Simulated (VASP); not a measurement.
# Li in VASP: notebook

Li is run at these levels: PBEsol; tasks: single point.

All numbers are computed with VASP 6.6.1; they aren't measurements. Logs are shortened: lines on timing, memory, paths and dates and some standing lists are left out, and cuts for length are marked.

### 1 The cell of the first run

The cell holds a slab with vacuum, 28 atoms: a = 10.470 Å, b = 9.067 Å, c = 17.936 Å, α = 90.00°, β = 90.00°, γ = 54.74°.

### 2 Single point, PBEsol

The input, INCAR:

```
ALGO = Normal
EDIFF = 1E-6
ENCUT = 520
GGA = PS
ISIF = 2
ISMEAR = 0
LASPH = True
LCHARG = False
LREAL = Auto
LWAVE = False
NBANDS = 62
NELM = 100
PREC = Accurate
SIGMA = 0.1
```

The input, KPOINTS:

```
k-points
0
Gamma
  2 2 1
```

The input, POSCAR:

```
Li
1.0
   10.4700000000      0.0000000000      0.0000000000
    5.2350000000      7.4034080000      0.0000000000
    0.0000000000      0.0000000000     17.9356050000
Li
28
Direct
   -0.0000000017      0.0000000000      0.0557550200
    0.3333333333      0.0000000000      0.0557550200
    0.6666666683      0.0000000000      0.0557550200
    0.0000000033      0.3333333300      0.0557550200
    0.3333333333      0.3333333300      0.0557550200
    0.6666666683      0.3333333300      0.0557550200
   -0.0000000017      0.6666666700      0.0557550200
    0.3333333283      0.6666666700      0.0557550200
    0.6666666683      0.6666666700      0.0557550200
   -0.1369835420      0.2723226994      0.1884813544
    0.1988700294      0.2689266079      0.1899821240
    0.5313275093      0.2723226994      0.1884813544
   -0.1307804230      0.5990771715      0.1830643143
    0.1983699181      0.5990771715      0.1830643143
    0.5319395447      0.6027875772      0.1802711910
   -0.1354489183      0.9375645033      0.1888833531
    0.1914995843      0.9433283737      0.1841921722
    0.5318387087      0.9433283737      0.1841921722
    0.0069704969     -0.0050651109      0.3232493343
    0.3392520156     -0.0118373645      0.3180878372
    0.6647612806     -0.0050651109      0.3232493343
   -0.0021153696      0.3332189196      0.3233893626
    0.3355631167      0.3332189196      0.3233893626
    0.6622215587      0.3422235493      0.3219424880
    0.0016335963      0.6633994741      0.3153078299
    0.3366025267      0.6626208744      0.3062377852
    0.6674432655      0.6626208744      0.3062377852
    0.4902453028      0.6861760610      0.4378878445
```

Potentials or basis: VASP PAW PBE potentials, release 64 (Li_sv).

Started as:

```console
cat potpaw_PBE.64/Li_sv/POTCAR > POTCAR
mpirun -np 1 vasp_std > vasp.out
```

OUTCAR:

```text
EDIFF = 1E-6
   ENCUT = 520
   GGA = PS
   ISIF = 2
   ISMEAR = 0
   LASPH = True
   LREAL = Auto
   NELM = 100
   PREC = Accurate

 ion  position               nearest neighbor table
   1  1.000  0.000  0.056-
   2  0.333  0.000  0.056-
   3  0.667  0.000  0.056-
   4  0.000  0.333  0.056-
   5  0.333  0.333  0.056-
   6  0.667  0.333  0.056-
[... 20 lines left out ...]
  27  0.667  0.663  0.306-
  28  0.490  0.686  0.438-

  LATTYP: Found a base centered orthorhombic cell.
 ALAT       =    10.4700000000
 B/A-ratio  =     1.4142135626
 C/A-ratio  =     1.7130472779

  Lattice vectors:

 A1 = (   5.2350000000,  -7.4034080000,   0.0000000000)
 A2 = (   5.2350000000,   7.4034080000,   0.0000000000)
 A3 = (   0.0000000000,   0.0000000000,  17.9356050000)

Analysis of symmetry for initial positions (statically):
=====================================================================
 Subroutine PRICEL returns:
 Original cell was already a primitive cell.

 Routine SETGRP: Setting up the symmetry group for a
 base centered orthorhombic supercell.

 Subroutine GETGRP returns: Found  2 space group operations
 (whereof  1 operations were pure point group operations)
 out of a pool of  8 trial point group operations.

The static configuration has the point symmetry C_1 .
 The point group associated with its full space group is C_1h.

Analysis of symmetry for dynamics (positions and initial velocities):
=====================================================================
 Subroutine PRICEL returns:
 Original cell was already a primitive cell.

 Routine SETGRP: Setting up the symmetry group for a
 base centered orthorhombic supercell.

 Subroutine GETGRP returns: Found  2 space group operations
 (whereof  1 operations were pure point group operations)
 out of a pool of  8 trial point group operations.

The dynamic configuration has the point symmetry C_1 .
 The point group associated with its full space group is C_1h.

 Subroutine INISYM returns: Found  2 space group operations
 (whereof  1 operations are pure point group operations),
 and found     1 'primitive' translations

----------------------------------------------------------------------------------------

                                     Primitive cell

  volume of cell :    1390.2548

  direct lattice vectors                    reciprocal lattice vectors
    10.470000000  0.000000000  0.000000000     0.095510984 -0.067536464  0.000000000
     5.235000000  7.403408000  0.000000000     0.000000000  0.135072929  0.000000000
     0.000000000  0.000000000 17.935605000     0.000000000  0.000000000  0.055755019

  length of vectors
    10.470000000  9.067285978 17.935605000     0.116976588  0.135072929  0.055755019

  position of ions in fractional coordinates (direct lattice)
     0.999999998  0.000000000  0.055755020
     0.333333333  0.000000000  0.055755020
     0.666666668  0.000000000  0.055755020
     0.000000003  0.333333330  0.055755020
     0.333333333  0.333333330  0.055755020
     0.666666668  0.333333330  0.055755020
[... 20 lines left out ...]
     0.667443265  0.662620874  0.306237785
     0.490245303  0.686176061  0.437887844

  ion indices of the primitive-cell ions
   primitive index   ion index
                 1           1
                 2           2
                 3           3
                 4           4
                 5           5
                 6           6
[... 20 lines left out ...]
                27          27
                28          28

----------------------------------------------------------------------------------------

 KPOINTS: k-points

Automatic generation of k-mesh.
 Grid dimensions read from file:
 generate k-points for:    2    2    1

 Generating k-lattice:

  Cartesian coordinates                     Fractional coordinates (reciprocal lattice)
     0.047755492 -0.033768232  0.000000000     0.500000000  0.000000000  0.000000000
     0.000000000  0.067536464  0.000000000     0.000000000  0.500000000  0.000000000
     0.000000000  0.000000000  0.055755019     0.000000000  0.000000000  1.000000000

  Length of vectors
     0.058488294  0.067536464  0.055755019

  Shift w.r.t. Gamma in fractional coordinates (k-lattice)
     0.000000000  0.000000000  0.000000000

 Subroutine IBZKPT returns following result:
 ===========================================

 Found      3 irreducible k-points:

 Following reciprocal coordinates:
            Coordinates               Weight
  0.000000  0.000000  0.000000      1.000000
  0.500000  0.000000  0.000000      2.000000
  0.000000  0.500000  0.000000      1.000000
   k-points           NKPTS =      3   k-points in BZ     NKDIM =      3   number of bands    NBANDS=     62
   number of dos      NEDOS =    301   number of ions     NIONS =     28
   total plane-waves  NPLWV = 784000
   dimension x,y,z NGX =    80 NGY =   70 NGZ =  140
   dimension x,y,z NGXF=   160 NGYF=  140 NGZF=  280
   ions per type =              28
   NGX,Y,Z   is equivalent  to a cutoff of  12.70, 12.83, 12.98 a.u.
   NGXF,Y,Z  is equivalent  to a cutoff of  25.41, 25.67, 25.95 a.u.
 SYSTEM =  unknown system
   PREC   = accura    normal or accurate (medium, high low for compatibility)
   ISTART =      0    job   : 0-new  1-cont  2-samecut
   ICHARG =      2    charge: 1-file 2-atom 10-const
   ISPIN  =      1    spin polarized calculation?
   LNONCOLLINEAR =      F non collinear calculations
   LSORBIT =      F    spin-orbit coupling
   LASPH  =      T    aspherical Exc in radial PAW
   ENCUT  =  520.0 eV  38.22 Ry    6.18 a.u.  19.47 16.86 33.35*2*pi/ulx,y,z
   NELM   =    100;   NELMIN=  2; NELMDL= -5     # of ELM steps
   EDIFF  = 0.1E-05   stopping-criterion for ELM
   LREAL  =      T    real-space projection
   EDIFFG = 0.1E-04   stopping-criterion for IOM
   NSW    =      0    number of steps for IOM
   IBRION =     -1    ionic relax: 0-MD 1-quasi-New 2-CG
   NFREE  =      0    steps in history (QN), initial steepest desc. (CG)
   ISIF   =      2    stress and relaxation
   ISYM   =      2    0-nonsym 1-usesym 2-fastsym
   POTIM  = 0.5000    time-step for ionic-motion
   TEBEG  =    0.0;   TEEND  =   0.0 temperature during run
   PSTRESS=    0.0 pullay stress
   NELECT =      84.0000    total number of electrons
   NUPDOWN=      -1.0000    fix difference up-down
   EMIN   =  10.00;   EMAX   =-10.00  energy-range for DOS
   EFERMI =   0.00;   METHOD = LEGACY
   ISMEAR =     0;   SIGMA  =   0.10  broadening in eV -4-tet -1-fermi 0-gaus
   EFERMI_NEDOS =   21; number of points for ismear=-14 and -15
   IALGO  =     38    algorithm
   IMIX   =      4    mixing-type and parameters
     AMIX     =   0.40;   BMIX     =  1.00
     AMIX_MAG =   1.60;   BMIX_MAG =  1.00
  volume/ion in A,a.u.               =      49.65       335.07
  Fermi-wavevector in a.u.,A,eV,Ry     =   0.642396  1.213953  5.614760  0.412673
  Thomas-Fermi vector in A             =   1.709053
   LORBIT       =      0    0 simple, 1 ext, 2 COOP (PROOUT), +10 PAW based schemes
   GGA     = PS    functional components
   LHFCALC =     F    Hartree Fock is set to
   AEXX    =    0.0000 exact exchange contribution
   IVDW    =     0    specifies the selected vdW correction
   LEPSILON=     F    determine dielectric tensor
   LRPA    =     F    only Hartree local field effects (RPA)
 non-spin polarized calculation
 Gauss-broadening in eV      SIGMA  =   0.10
  energy-cutoff  :      520.00
  volume of cell :     1390.25
 maximum number of plane-waves:     37499
 NGX is ok and might be reduce to    80
   NGX = 39   NGY = 33   NGZ = 67

 number of electron      83.9999979 magnetization

 Free energy of the ion-electron system (eV)
  ---------------------------------------------------
  ext. energy  EPLUGINS =         0.00000000
  ---------------------------------------------------
  free energy    TOTEN  =       -49.72449856 eV

  energy without entropy =      -49.66164250  energy(sigma->0) =      -49.69307053

 E-fermi :  -1.4277     XC(G=0):  -3.8461

 val. band max:       -1.5563078070   @ k =   0.0000   0.5000   0.0000
 cond. band min:      -1.3673659406   @ k =   0.5000   0.0000   0.0000
 fundamental gap:      0.1889418664
 Fermi energy:        -1.4276519114

 k-point     1 :       0.0000    0.0000    0.0000
  band No.  band energies     occupation
      1     -49.0981      2.00000
      2     -47.9489      2.00000
      3     -47.9482      2.00000
      4     -47.9441      2.00000
      5     -47.9436      2.00000
      6     -47.9023      2.00000
[... 46 lines left out ...]
     53       0.2470      0.00000
     54       0.2515      0.00000

 k-point     2 :       0.5000    0.0000    0.0000
  band No.  band energies     occupation
      1     -49.0980      2.00000
      2     -47.9487      2.00000
      3     -47.9483      2.00000
      4     -47.9441      2.00000
      5     -47.9437      2.00000
      6     -47.9023      2.00000
[... 46 lines left out ...]
     53      -0.3214      0.00000
     54      -0.0755      0.00000

 k-point     3 :       0.0000    0.5000    0.0000
  band No.  band energies     occupation
      1     -49.0981      2.00000
      2     -47.9487      2.00000
      3     -47.9482      2.00000
      4     -47.9444      2.00000
      5     -47.9436      2.00000
      6     -47.9023      2.00000
[... 46 lines left out ...]
     53      -0.3225      0.00000
     54      -0.2792      0.00000
 [bands above 54 left out]

------------------------ aborting loop because EDIFF is reached ----------------------------------------

  FORCE on cell =-STRESS in cart. coord.  units (eV):
  Direction    XX          YY          ZZ          XY          YZ          ZX
  --------------------------------------------------------------------------------------
  -------------------------------------------------------------------------------------
  Total       -4.9604900      0.0453587     -0.4189115      0.0000000     -0.0441404      0.0000000
  in kB       -5.7166390      0.0522729     -0.4827680      0.0000000     -0.0508689      0.0000000
  external PRESSURE =      -2.0490447 kB  Pullay stress =       0.0000000 kB

 VOLUME and BASIS-vectors are now :
 -----------------------------------------------------------------------------
  energy-cutoff  :      520.00
  volume of cell :     1390.25
      direct lattice vectors                 reciprocal lattice vectors
    10.470000000  0.000000000  0.000000000     0.095510984 -0.067536464  0.000000000
     5.235000000  7.403408000  0.000000000     0.000000000  0.135072929  0.000000000
     0.000000000  0.000000000 17.935605000     0.000000000  0.000000000  0.055755019

 POSITION                                       TOTAL-FORCE (eV/Angst)
 -----------------------------------------------------------------------------------
     10.47000      0.00000      1.00000        -0.030845     -0.000102     -0.006562
      3.49000      0.00000      1.00000        -0.000000      0.015313      0.027960
      6.98000      0.00000      1.00000         0.030845     -0.000102     -0.006562
      1.74500      2.46780      1.00000         0.001640     -0.017280      0.028207
      5.23500      2.46780      1.00000        -0.001640     -0.017280      0.028207
      8.72500      2.46780      1.00000        -0.000000     -0.034401      0.017273
[... 20 lines left out ...]
     10.45695      4.90565      5.49256         0.010936      0.012916     -0.006933
      8.72500      5.08004      7.85378         0.000000     -0.017957      0.011433
 -----------------------------------------------------------------------------------
    total drift:                               -0.000012      0.001629      0.011243

  FREE ENERGIE OF THE ION-ELECTRON SYSTEM (eV)
  ---------------------------------------------------
  free  energy   TOTEN  =       -49.7244985562 eV

  energy  without entropy=      -49.6616424955  energy(sigma->0) =      -49.69307053
```

Wall time 12 min (1 thread of AMD EPYC 9R14 (Zen 4), shared host); peak memory 1.2 GiB.

What came out:

```
Free energy            : -49.7245 eV
Largest force          : 0.062 eV/Å
Band gap on the k mesh : zero (bands 42 and 43 overlap by 0.27 eV)
```

Forces in eV/Å, atoms in the order of the input:
```
Li  -0.031  0.000 -0.007
Li   0.000  0.015  0.028
Li   0.031  0.000 -0.007
Li   0.002 -0.017  0.028
Li  -0.002 -0.017  0.028
Li   0.000 -0.034  0.017
Li   0.000  0.029 -0.055
Li  -0.027  0.017 -0.020
Li   0.027  0.017 -0.020
Li   0.001 -0.005  0.001
Li   0.000  0.003 -0.012
Li  -0.001 -0.005  0.001
Li  -0.006  0.006  0.005
Li   0.006  0.006  0.005
Li   0.000  0.029 -0.010
Li   0.000  0.007  0.005
Li   0.024 -0.027  0.005
Li  -0.024 -0.027  0.005
Li  -0.006  0.003  0.008
Li   0.000  0.023 -0.026
Li   0.006  0.003  0.008
Li  -0.001 -0.007  0.001
Li   0.001 -0.007  0.001
Li   0.000 -0.023  0.013
Li   0.000  0.005  0.002
Li  -0.011  0.013 -0.007
Li   0.011  0.013 -0.007
Li   0.000 -0.018  0.011
```

Levels at points of the mesh, in eV from the Fermi level:
```
           k point  band 39  band 40  band 41  band 42  band 43  band 44  band 45  band 46
(0.00, 0.00, 0.00)    -0.76    -0.75    -0.71    -0.23    -0.21     0.17     0.62     0.67
(0.50, 0.00, 0.00)    -0.52    -0.28    -0.18     0.06     0.07     0.09     0.11     0.30
(0.00, 0.50, 0.00)    -0.28    -0.27    -0.25    -0.13     0.31     0.32     0.49     0.51
```

Caveat: the k points lie up to 0.37 Å⁻¹ apart; the cutoff is under 1.25 times the usual one of these potentials, so pressure, stress and relaxed cells hold a basis-set (Pulay) error; there is no dipole correction, which matters where the two faces differ; the PAW data sets were made with another functional, which shifts forces and pressure a little.

### 3 Single point, PBEsol

The input, INCAR:

```
ALGO = Normal ; EDIFF = 1E-6
ENCUT = 520 ; GGA = PS
ISIF = 2 ; ISMEAR = 0
LASPH = True ; LCHARG = False
LREAL = Auto ; LWAVE = False
NBANDS = 62 ; NELM = 100
PREC = Accurate ; SIGMA = 0.1
```

KPOINTS is that of step 2.

The input, POSCAR:

```
Li
1.0
   10.4700000000      0.0000000000      0.0000000000
    5.2350000000      7.4034080000      0.0000000000
    0.0000000000      0.0000000000     17.9356050000
Li
28
Direct
    0.0000000000      0.0000000000      0.0557550191
    0.3333333333      0.0000000000      0.0557550191
    0.6666666667      0.0000000000      0.0557550191
   -0.0000000225      0.3333333784      0.0557550191
    0.3333333108      0.3333333784      0.0557550191
    0.6666666442      0.3333333784      0.0557550191
    0.0000000225      0.6666666216      0.0557550191
    0.3333333558      0.6666666216      0.0557550191
    0.6666666892      0.6666666216      0.0557550191
   -0.1369835048      0.2723226925      0.1884813476
    0.1988700564      0.2689265538      0.1899821054
    0.5313274790      0.2723226925      0.1884813476
   -0.1307804382      0.5990772088      0.1830643014
    0.1983698961      0.5990772088      0.1830643014
    0.5319395698      0.6027875270      0.1802711980
   -0.1354489491      0.9375645649      0.1888833413
    0.1914996029      0.9433283969      0.1841921697
    0.5318386669      0.9433283969      0.1841921697
    0.0069704677     -0.0050650997      0.3232493133
    0.3392520265     -0.0118373862      0.3180878482
    0.6647612987     -0.0050650997      0.3232493133
   -0.0021154075      0.3332189716      0.3233893699
    0.3355631026      0.3332189716      0.3233893699
    0.6622215291      0.3422236084      0.3219424714
    0.0016335945      0.6633994776      0.3153078472
    0.3366025309      0.6626209173      0.3062377879
    0.6674432185      0.6626209173      0.3062377879
    0.4902453258      0.6861760152      0.4378878215
```

Potentials or basis: VASP PAW PBE potentials, release 64 (Li_sv).

Started as:

```console
cat potpaw_PBE.64/Li_sv/POTCAR > POTCAR
mpirun -np 1 vasp_std > vasp.out
```

Run time: 11 min. Hardware: 1 thread of AMD EPYC 9R14 (Zen 4), shared host; peak memory 1.2 GiB.

Results (log left out):

```
Free energy            : -49.7245 eV
Largest force          : 0.062 eV/Å
Band gap on the k mesh : zero (bands 42 and 43 overlap by 0.27 eV)
```

Forces on the atoms (eV/Å):
```
Li  -0.031  0.000 -0.007
Li   0.000  0.015  0.028
Li   0.031  0.000 -0.007
Li   0.002 -0.017  0.028
Li  -0.002 -0.017  0.028
Li   0.000 -0.034  0.017
Li   0.000  0.029 -0.055
Li  -0.027  0.017 -0.020
Li   0.027  0.017 -0.020
Li   0.001 -0.005  0.001
Li   0.000  0.003 -0.012
Li  -0.001 -0.005  0.001
Li  -0.006  0.006  0.005
Li   0.006  0.006  0.005
Li   0.000  0.029 -0.010
Li   0.000  0.007  0.005
Li   0.024 -0.027  0.005
Li  -0.024 -0.027  0.005
Li  -0.006  0.003  0.008
Li   0.000  0.023 -0.026
Li   0.006  0.003  0.008
Li  -0.001 -0.007  0.001
Li   0.001 -0.007  0.001
Li   0.000 -0.023  0.013
Li   0.000  0.005  0.002
Li  -0.011  0.013 -0.007
Li   0.011  0.013 -0.007
Li   0.000 -0.018  0.011
```

Levels at points of the mesh, in eV from the Fermi level:
```csv
k point,band 40,band 41,band 42,band 43,band 44,band 45
"(0.00, 0.00, 0.00)",-0.75,-0.71,-0.23,-0.21,0.17,0.62
"(0.50, 0.00, 0.00)",-0.28,-0.18,0.06,0.07,0.09,0.11
"(0.00, 0.50, 0.00)",-0.27,-0.25,-0.13,0.31,0.32,0.49
```

Caveat: the k points lie up to 0.37 Å⁻¹ apart; the cutoff is under 1.25 times the usual one of these potentials, so pressure, stress and relaxed cells hold a basis-set (Pulay) error; there is no dipole correction, which matters where the two faces differ; the PAW data sets were made with another functional, which shifts forces and pressure a little.

The gap in the log of VASP goes by the Fermi energy; the results here count the filled bands.